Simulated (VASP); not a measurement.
All values below come from PBE GGA, VASP's PBE PAW potentials (set 64) (plane waves; VASP).

VASP ran on this input.

**KPOINTS**
```
Automatic mesh
0
Gamma
9 9 9
0 0 0
```

### INCAR
```
SYSTEM=BP
PREC=Accurate; ENCUT=400; LREAL=.FALSE.
LASPH=.TRUE.
EDIFF=1E-6; NELM=100; ALGO=Normal
ISMEAR=0; SIGMA=0.01
GGA=PE
ISIF=2
LWAVE=.FALSE.; LCHARG=.FALSE.
```

### POSCAR
```
BP
1
    0.0000000000     2.2660700000     2.2660700000
    2.2660700000     0.0000000000     2.2660700000
    2.2660700000     2.2660700000     0.0000000000
B P
1 1
Direct
 -0.0001330000   0.0092860000  -0.0131560000
  0.2501330000   0.2407140000   0.2631560000
```

POTCAR, in this order: B P (PBE.64 set). Program: vasp_std.

The run wrote:

### OUTCAR
```
 ion  position               nearest neighbor table
   1  1.000  0.009  0.987-   2 1.89   2 1.96   2 1.98   2 2.01
   2  0.250  0.241  0.263-   1 1.89   1 1.96   1 1.98   1 2.01
  LATTYP: Found a face centered cubic cell.
 ALAT       =     4.5321400000
 Subroutine PRICEL returns:
 Original cell was already a primitive cell.
 Subroutine GETGRP returns: Found  1 space group operations
The static configuration has the point symmetry C_1 .
The dynamic configuration has the point symmetry C_1 .
 Subroutine INISYM returns: Found  1 space group operations
 Subroutine IBZKPT returns following result:
 Found    365 irreducible k-points:

 Following reciprocal coordinates:
            Coordinates               Weight
  0.000000  0.000000  0.000000      1.000000
  0.111111  0.000000  0.000000      2.000000
  0.000000  0.111111  0.000000      2.000000
  0.000000  0.000000  0.111111      2.000000
  0.111111  0.111111  0.111111      2.000000
  0.222222  0.000000  0.000000      2.000000
  0.000000  0.222222  0.000000      2.000000
  0.000000  0.000000  0.222222      2.000000
  0.222222  0.222222  0.222222      2.000000
  0.333333  0.000000  0.000000      2.000000
  0.000000  0.333333  0.000000      2.000000
  0.000000  0.000000  0.333333      2.000000
  0.333333  0.333333  0.333333      2.000000
  0.444444  0.000000  0.000000      2.000000
  0.000000  0.444444  0.000000      2.000000
  0.000000  0.000000  0.444444      2.000000
  0.444444  0.444444  0.444444      2.000000
  0.111111  0.111111  0.000000      2.000000
  0.000000  0.111111  0.111111      2.000000
  0.111111  0.000000  0.111111      2.000000
  0.222222  0.111111  0.000000      2.000000
  0.000000  0.222222  0.111111      2.000000
  0.111111  0.000000  0.222222      2.000000
  0.111111  0.111111 -0.111111      2.000000
  0.222222  0.111111  0.222222      2.000000
  0.111111  0.222222  0.000000      2.000000
  0.111111 -0.111111 -0.111111      2.000000
  0.222222  0.222222  0.111111      2.000000
  0.000000  0.111111  0.222222      2.000000
 -0.111111  0.111111 -0.111111      2.000000
  0.111111  0.222222  0.222222      2.000000
  0.222222  0.000000  0.111111      2.000000
  0.333333  0.111111  0.000000      2.000000
  0.000000  0.333333  0.111111      2.000000
  0.111111  0.000000  0.333333      2.000000
  0.111111  0.111111 -0.222222      2.000000
  0.333333  0.222222  0.333333      2.000000
  0.111111  0.333333  0.000000      2.000000
  0.222222 -0.111111 -0.111111      2.000000
  0.333333  0.333333  0.222222      2.000000
   k-points           NKPTS =    365   k-points in BZ     NKDIM =    365   number of bands    NBANDS=      8
   number of dos      NEDOS =    301   number of ions     NIONS =      2
   total plane-waves  NPLWV =  13824
   dimension x,y,z NGX =    24 NGY =   24 NGZ =   24
   dimension x,y,z NGXF=    48 NGYF=   48 NGZF=   48
   ions per type =               1   1
   PREC   = accura    normal or accurate (medium, high low for compatibility)
   ISTART =      0    job   : 0-new  1-cont  2-samecut
   ICHARG =      2    charge: 1-file 2-atom 10-const
   ISPIN  =      1    spin polarized calculation?
   LNONCOLLINEAR =      F non collinear calculations
   LSORBIT =      F    spin-orbit coupling
   INIWAV =      1    electr: 0-lowe 1-rand  2-diag
   ENCUT  =  400.0 eV  29.40 Ry    5.42 a.u.   5.23  5.23  5.23*2*pi/ulx,y,z
   NELM   =    100;   NELMIN=  2; NELMDL= -5     # of ELM steps
   EDIFF  = 0.1E-05   stopping-criterion for ELM
   LREAL  =      F    real-space projection
   NLSPLINE    = F    spline interpolate recip. space projectors
   LMAXMIX     =    2 max onsite mixed and CHGCAR
...
```

**OSZICAR**
```
       N       E                     dE             d eps       ncg     rms          rms(c)
DAV:   1     0.574274411475E+01    0.57427E+01   -0.35463E+03  5944   0.733E+02
DAV:   2    -0.133949113497E+02   -0.19138E+02   -0.18156E+02  9056   0.965E+01
DAV:   3    -0.135914979340E+02   -0.19659E+00   -0.19659E+00  6824   0.129E+01
DAV:   4    -0.135919556072E+02   -0.45767E-03   -0.45767E-03  9576   0.623E-01
DAV:   5    -0.135919557660E+02   -0.15885E-06   -0.15885E-06  6872   0.977E-03    0.728E+00
DAV:   6    -0.129717907277E+02    0.62017E+00   -0.16737E+00  6152   0.703E+00    0.397E+00
DAV:   7    -0.128797793820E+02    0.92011E-01   -0.26148E-01  8944   0.311E+00    0.131E+00
DAV:   8    -0.128714639409E+02    0.83154E-02   -0.28960E-02  6224   0.116E+00    0.225E-01
DAV:   9    -0.128717716133E+02   -0.30767E-03   -0.51001E-04  9056   0.206E-01    0.127E-01
DAV:  10    -0.128719674499E+02   -0.19584E-03   -0.29723E-04  6616   0.136E-01    0.276E-02
DAV:  11    -0.128719772539E+02   -0.98039E-05   -0.12582E-05  8888   0.306E-02    0.317E-02
DAV:  12    -0.128719781545E+02   -0.90063E-06   -0.34189E-06  6024   0.123E-02
   1 F= -.12871978E+02 E0= -.12871978E+02  d E =-.143420E-18
```

### OUTCAR
```
------------------------ aborting loop because EDIFF is reached ----------------------------------------
  FORCE on cell =-STRESS in cart. coord.  units (eV):
  Direction    XX          YY          ZZ          XY          YZ          ZX
  --------------------------------------------------------------------------------------
  Total        0.3326078      0.2753566      0.3079648      0.3441525     -0.2060071     -0.4745598
  in kB       22.8977612     18.9564076     21.2012583     23.6925344    -14.1821713    -32.6701860
  external PRESSURE =      21.0184757 kB  Pullay stress =       0.0000000 kB
  volume of cell :       23.27
      direct lattice vectors                 reciprocal lattice vectors
     0.000000000  2.266070000  2.266070000    -0.220646317  0.220646317  0.220646317
     2.266070000  0.000000000  2.266070000     0.220646317 -0.220646317  0.220646317
     2.266070000  2.266070000  0.000000000     0.220646317  0.220646317 -0.220646317
  FREE ENERGIE OF THE ION-ELECTRON SYSTEM (eV)
  ---------------------------------------------------
  free  energy   TOTEN  =       -12.8719781545 eV

  energy  without entropy=      -12.8719781545  energy(sigma->0) =      -12.87197815
```
(Selected blocks of OUTCAR.)

At this cut-off the stress carries a Pulay error, which pulls relaxed volumes low.

The structure comes from a computed database's BP entry; how it stands against other phases isn't given here. The cell was not relaxed at this level, atoms are displaced from their ideal sites.
